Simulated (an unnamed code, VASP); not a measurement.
# Ag (Ag(100)) in two plane-wave programs, part 2 of 2

Wanted: the spread between two codes on one cell, functional and k mesh.

VASP 6.6.1 and the unnamed code.

So far. Step 4 (Differences): The forces differ by 0.6 meV/Å r.m.s., which is 1.2 % of the r.m.s. force of 0.05 eV/Å (both taken over all components).

## (5) VASP: single point, LDA

Level of this step: LDA; plane waves and PAW (Ag) (VASP).

A single point gives forces, pressure and levels at one fixed geometry, so differences don't come from the geometry; what else differs is listed under the comparison. The cell compared in this pair holds 253.18 Å³, against 169.54 Å³ for the pair before.

Input file INCAR:

```
SYSTEM = Ag
PREC = Normal
ENCUT = 350
EDIFF = 1E-06
NELM = 120
ISMEAR = 1
SIGMA = 0.1
LREAL = .FALSE.
ALGO = Normal
GGA = CA
NBANDS = 47
LORBIT = 11
LWAVE = .FALSE.
LCHARG = .FALSE.
KPAR = 4
IDIPOL = 3
LDIPOL = .TRUE.
DIPOL = 0.5 0.5 0.5
LVHAR = .TRUE.
LVACPOTAV = .TRUE.
```

Input file POSCAR:

```
Ag
1.0
    2.8920667351      0.0000000000      0.0000000000
    0.0000000000      2.8920667351      0.0000000000
    0.0000000000      0.0000000000     30.2700000000
Ag
7
Direct
    0.0000000000      0.0000000000      0.2973240833
    0.5000000000      0.5000000000      0.3648827222
    0.0000000000      0.0000000000      0.4324413611
    0.5000000000      0.5000000000      0.5000000000
    0.0000000000      0.0000000000      0.5675586389
    0.5000000000      0.5000000000      0.6351172778
    0.0000000000      0.0000000000      0.7026759167
```

Input file KPOINTS:

```
Automatic mesh
0
Gamma
9 9 1
0 0 0
```

The projector-augmented-wave data sets are Ag (PBE family, release 64).

The run is started by

```bash
mpirun -np 4 vasp_std
```

Numbers of over 12 decimals in the logs are rounded to 6 here.

The program printed:

```text
[banner, memory and clock lines left out]
running    4 mpi-ranks, on    1 nodes
[...]
|                                                                             |
|               ----> ADVICE to this user running VASP <----                  |
|                                                                             |
|     You enforced a specific xc type in the INCAR file but a different       |
|     [... a line on the potential file left out ...]
|     I HOPE YOU KNOW WHAT YOU ARE DOING!                                     |
|                                                                             |

 LDA part: xc-table for (Slater(with rela. corr.)+CA(PZ))
 , standard interpolation
 POSCAR, INCAR and KPOINTS ok, starting setup
[...]
entering main loop
       N       E                     dE             d eps       ncg     rms          rms(c)
DAV:   1     0.404576079464E+03    0.40458E+03   -0.30085E+04  1418   0.106E+03
DAV:   2    -0.156579917069E+02   -0.42023E+03   -0.40105E+03  1577   0.272E+02
DAV:   3    -0.279906219085E+02   -0.12333E+02   -0.12121E+02  1580   0.486E+01
DAV:   4    -0.281512332380E+02   -0.16061E+00   -0.16053E+00  1665   0.564E+00
[...]
DAV:  19    -0.252331679181E+02   -0.25387E-05   -0.17501E-07   894   0.334E-03    0.608E-04
DAV:  20    -0.252331696728E+02   -0.17547E-05   -0.13690E-07   876   0.201E-03    0.147E-04
DAV:  21    -0.252331705389E+02   -0.86609E-06   -0.21295E-08   880   0.717E-04
 [... a notice as in an earlier step ...]

   1 F= -.25233171E+02 E0= -.25232010E+02  d E =-.348267E-02
```

Hardware: 4 MPI ranks of Intel Xeon 6975P-C (Granite Rapids), shared host.

OUTCAR, selected parts (step 5):

```text
  Total       -7.5094698     -7.5094698     -5.9967097      0.0000000      0.0000000     -0.0000000
  in kB      -47.5215739    -47.5215739    -37.9484957      0.0000000      0.0000000     -0.0000000
  external PRESSURE =     -44.3305479 kB  Pullay stress =       0.0000000 kB

 POSITION                                       TOTAL-FORCE (eV/Angst)
 -----------------------------------------------------------------------------------
      0.00000      0.00000      9.00000        -0.000000      0.000000      0.525365
      1.44603      1.44603     11.04500        -0.000000      0.000000     -0.128485
      0.00000      0.00000     13.09000        -0.000000      0.000000     -0.013049
      1.44603      1.44603     15.13500        -0.000000      0.000000      0.000000
      0.00000      0.00000     17.18000         0.000000      0.000000      0.013049
      1.44603      1.44603     19.22500         0.000000     -0.000000      0.128485
      0.00000      0.00000     21.27000        -0.000000      0.000000     -0.525365
 -----------------------------------------------------------------------------------
    total drift:                                0.000000     -0.000000      0.000000

  FREE ENERGIE OF THE ION-ELECTRON SYSTEM (eV)
  ---------------------------------------------------
  free  energy   TOTEN  =       -25.2331705389 eV

  energy  without entropy=      -25.2296878731  energy(sigma->0) =      -25.23200965

[... 1 part as in an earlier step ...]

[... 2 further parts left out ...]
[key lines of the parts left out:]
E-fermi :   1.2787
```

## (6) the unnamed code: single point, LDA

The same cell, functional (in two slightly different forms), mesh and smearing now go to the unnamed code, which takes its cutoff from its data sets.

Input file input.yaml:

```yaml
crystal:
  lattice:
    - [2.8920667351, 0.0, 0.0]
    - [0.0, 2.8920667351, 0.0]
    - [0.0, 0.0, 30.27]
  atoms:
    - { symbol: Ag, position: [0.0, 0.0, 0.2973240833] }
    - { symbol: Ag, position: [0.5, 0.5, 0.3648827222] }
    - { symbol: Ag, position: [0.0, 0.0, 0.4324413611] }
    - { symbol: Ag, position: [0.5, 0.5, 0.5] }
    - { symbol: Ag, position: [0.0, 0.0, 0.5675586389] }
    - { symbol: Ag, position: [0.5, 0.5, 0.6351172778] }
    - { symbol: Ag, position: [0.0, 0.0, 0.7026759167] }
hamiltonian:
  xc: lda
  pseudopotentials: { kind: paw }
kpoints:
  mp_grid: { grid: [9, 9, 1] }
scf:
  occupations: { method: methfessel_paxton, width: 0.1 }
  n_extra_bands: 5
efield:
  axis: 3
  dipole_correction: true
  ramp_width: 0.04
output:
  forces: true
  eigenvalues: true
```

The run is started by

```bash
dft run input.yaml --threads 4 --pin off --max-ram 9216MiB --backend cpu --events-out ev --progress --plain --runs-dir out
```

The program printed:

```text
[...]
Crystal: 7 atoms, lattice volume = 253.180 Å³
Basis set: ecut = 420 eV, 4929 PW (Γ)
Bands: 72, of which v1, the nominal top of the filled ones, is band 67 counted from 1 (66 counted from 0)
Symmetry: 8 space group operations
k-points: 15 of 81
[...]
k-point 0: bands = [... 63 lower, 2.6362, 2.6507, 2.7823, 2.7823, 3.0255, 4.5998, 6.1330, 6.9340, ... 1 higher]
  k-point 1: bands = [... 63 lower, 2.5653, 2.5774, 2.6985, 2.7760, 3.5606, 5.0623, 6.5724, 7.4852, ... 1 higher]
  k-point 2: bands = [... 63 lower, 2.6352, 2.6781, 2.7151, 3.0932, 4.4313, 6.0323, 7.6202, 8.7860, ... 1 higher]
  k-point 14: bands = [... 63 lower, 6.6208, 7.5200, 7.7522, 8.6607, 8.6920, 9.8992, 9.9591, 11.1219, ... 1 higher]
[key lines of the parts left out:]
SCF converged after 9 iterations
Free energy (F): -52205.511999 eV
Fermi energy:    5.478230 eV
Dipole field:    D = -0.000000 V/Å  (p = -0.000000 e·Å, saw-weighted, corrected)
Work function:   Φ+ = 4.7448 eV   Φ− = 4.7448 eV
```

Elapsed: 6.8 s, on 4 threads of Arm Neoverse V1, shared host; peak memory 0.7 GiB.

## (7) Comparison

What differs besides the data sets and the points named for the pairs above, as far as they apply: the two LDA forms differ slightly; the unnamed code makes its cores anew for this functional, VASP keeps those of its PBE data sets. Total energies have different zeros and are not compared.

Both answers:

```csv
quantity,unnamed code,VASP,difference
"work function, lower of the two faces (eV)",4.74,4.75,0.00
"work function, higher of the two faces (eV)",4.74,4.75,0.00
```

Forces (eV/Å; atoms numbered as in POSCAR):

```csv
atom,"unnamed code x, y, z","VASP x, y, z"
Ag1,"0.000, 0.000, 0.541","0.000, 0.000, 0.525"
Ag2,"0.000, 0.000, -0.127","0.000, 0.000, -0.128"
Ag3,"0.000, 0.000, -0.011","0.000, 0.000, -0.013"
Ag4,"0.000, 0.000, 0.000","0.000, 0.000, 0.000"
Ag5,"0.000, 0.000, 0.011","0.000, 0.000, 0.013"
Ag6,"0.000, 0.000, 0.127","0.000, 0.000, 0.128"
Ag7,"0.000, 0.000, -0.541","0.000, 0.000, -0.525"
```

The forces differ by 4.8 meV/Å r.m.s., which is 2.9 % of the r.m.s. force of 0.17 eV/Å (both taken over all components).

## (8) VASP: single point, RPBE

With cell and atoms fixed, the geometry can't cause a difference; cores, projectors, grids and the points listed under the comparison can.

INCAR: that of step 5 with these lines changed.

```diff
@@ -9,3 +9,3 @@
 ALGO = Normal
-GGA = CA
+GGA = RP
 NBANDS = 47
```

POSCAR is that of step 5.

KPOINTS is that of step 5.

The run is started by

```bash
mpirun -np 4 vasp_std
```

The program printed:

```text
[banner, memory and clock lines left out]
running    4 mpi-ranks, on    1 nodes
[...]
[... a notice as in an earlier step ...]

 LDA part: xc-table for (Slater+PW92), standard interpolation
 POSCAR, INCAR and KPOINTS ok, starting setup
[...]
entering main loop
       N       E                     dE             d eps       ncg     rms          rms(c)
DAV:   1     0.411352897722E+03    0.41135E+03   -0.30243E+04  1418   0.106E+03
DAV:   2    -0.372685647396E+01   -0.41508E+03   -0.39639E+03  1570   0.272E+02
DAV:   3    -0.156951490605E+02   -0.11968E+02   -0.11780E+02  1580   0.478E+01
DAV:   4    -0.158373096287E+02   -0.14216E+00   -0.14210E+00  1605   0.532E+00
[...]
DAV:  18    -0.145676575970E+02   -0.10791E-04   -0.75017E-07   947   0.267E-03    0.423E-04
DAV:  19    -0.145676630942E+02   -0.54971E-05   -0.44488E-07   911   0.217E-03    0.286E-04
DAV:  20    -0.145676640718E+02   -0.97760E-06   -0.66262E-08   894   0.774E-04
 [... a notice as in an earlier step ...]

   1 F= -.14567664E+02 E0= -.14566410E+02  d E =-.376201E-02
```

OUTCAR, selected parts (step 8):

```text
  Total        3.8481520      3.8481520      4.0493906      0.0000000      0.0000000      0.0000000
  in kB       24.3519511     24.3519511     25.6254332      0.0000000      0.0000000      0.0000000
  external PRESSURE =      24.7764451 kB  Pullay stress =       0.0000000 kB

 POSITION                                       TOTAL-FORCE (eV/Angst)
 -----------------------------------------------------------------------------------
      0.00000      0.00000      9.00000        -0.000000     -0.000000     -0.307333
      1.44603      1.44603     11.04500         0.000000     -0.000000     -0.127165
      0.00000      0.00000     13.09000         0.000000      0.000000     -0.013753
      1.44603      1.44603     15.13500         0.000000      0.000000      0.000000
      0.00000      0.00000     17.18000        -0.000000      0.000000      0.013753
      1.44603      1.44603     19.22500         0.000000     -0.000000      0.127165
      0.00000      0.00000     21.27000         0.000000      0.000000      0.307333
 -----------------------------------------------------------------------------------
    total drift:                                0.000000     -0.000000      0.000000

  FREE ENERGIE OF THE ION-ELECTRON SYSTEM (eV)
  ---------------------------------------------------
  free  energy   TOTEN  =       -14.5676640718 eV

  energy  without entropy=      -14.5639020645  energy(sigma->0) =      -14.56641007

[... 2 parts as in an earlier step ...]

[... 1 further part left out ...]
[key lines of the parts left out:]
E-fermi :   1.8834
```

## (9) the unnamed code: single point, RPBE

The same cell, functional, mesh and smearing now go to the unnamed code, which takes its cutoff from its data sets.

input.yaml: that of step 6 with these lines changed.

```diff
@@ -14,3 +14,3 @@
 hamiltonian:
-  xc: lda
+  xc: rpbe
   pseudopotentials: { kind: paw }
```

The run is started by

```bash
dft run input.yaml --threads 4 --pin off --max-ram 9216MiB --backend cpu --events-out ev --progress --plain --runs-dir out
```

The program printed:

```text
[...]
Crystal: 7 atoms, lattice volume = 253.180 Å³
Basis set: ecut = 420 eV, 4929 PW (Γ), exchange–correlation on 40×40×432 points (8 copies of the dense FFT grid, shifted against one another)
Bands: 72, of which v1, the nominal top of the filled ones, is band 67 counted from 1 (66 counted from 0)
Symmetry: 8 space group operations
k-points: 15 of 81
[...]
k-point 0: bands = [... 63 lower, 3.0991, 3.1142, 3.2520, 3.2520, 3.6489, 5.2360, 6.7428, 7.5432, ... 1 higher]
  k-point 1: bands = [... 63 lower, 3.0317, 3.0945, 3.1656, 3.2449, 4.1590, 5.6825, 7.1703, 8.0752, ... 1 higher]
  k-point 2: bands = [... 63 lower, 3.1028, 3.1489, 3.1825, 3.6629, 5.0331, 6.6418, 8.2004, 9.3315, ... 1 higher]
  k-point 14: bands = [... 63 lower, 7.2756, 8.1667, 8.4029, 9.3067, 9.3374, 10.5546, 10.6027, 11.8029, ... 1 higher]
[key lines of the parts left out:]
SCF converged after 9 iterations
Free energy (F): -53188.958413 eV
Fermi energy:    6.095829 eV
Dipole field:    D = -0.000001 V/Å  (p = -0.000002 e·Å, saw-weighted, corrected)
Work function:   Φ+ = 4.1250 eV   Φ− = 4.1250 eV
```

Wall time 6.1 s (4 threads); peak memory 0.73 GiB.

## (10) Comparison

Both answers:

```csv
quantity,unnamed code,VASP,difference
"work function, lower of the two faces (eV)",4.12,4.12,0.00
"work function, higher of the two faces (eV)",4.12,4.12,0.00
```

Forces (eV/Å; atoms numbered as in POSCAR):

```csv
atom,"unnamed code x, y, z","VASP x, y, z"
Ag1,"0.000, 0.000, -0.306","0.000, 0.000, -0.307"
Ag2,"0.000, 0.000, -0.126","0.000, 0.000, -0.127"
Ag3,"0.000, 0.000, -0.013","0.000, 0.000, -0.014"
Ag4,"0.000, 0.000, 0.000","0.000, 0.000, 0.000"
Ag5,"0.000, 0.000, 0.013","0.000, 0.000, 0.014"
Ag6,"0.000, 0.000, 0.126","0.000, 0.000, 0.127"
Ag7,"0.000, 0.000, 0.306","0.000, 0.000, 0.307"
```

The forces differ by 0.5 meV/Å r.m.s., which is 0.5 % of the r.m.s. force of 0.10 eV/Å (both taken over all components).

## (11) Results

- r.m.s. force difference (single point, PBE): 0.58 meV/Å
- r.m.s. force difference (single point, LDA): 4.8 meV/Å
- r.m.s. force difference (single point, RPBE): 0.49 meV/Å

**Reading.** The r.m.s. force difference is 4.8 meV/Å (single point, LDA), within the 12 meV/Å picked in this series as the mark of a large difference. 1 further run on this material is not shown. How closely two codes agree says nothing of how well the functional describes the real material.

[Lines on the potential files, build, host, timing and source positions are cut from VASP's logs without a mark.]

[Logs are printed without paths, hosts, clocks, repeated set-up lines and the standing remarks that a program may print on its own settings, such as how far it seeks lower states.]

[Hosts, paths, dates, database ids (printed as entryN), source tags and the programs' standing remarks are cut or masked in the printed files.]
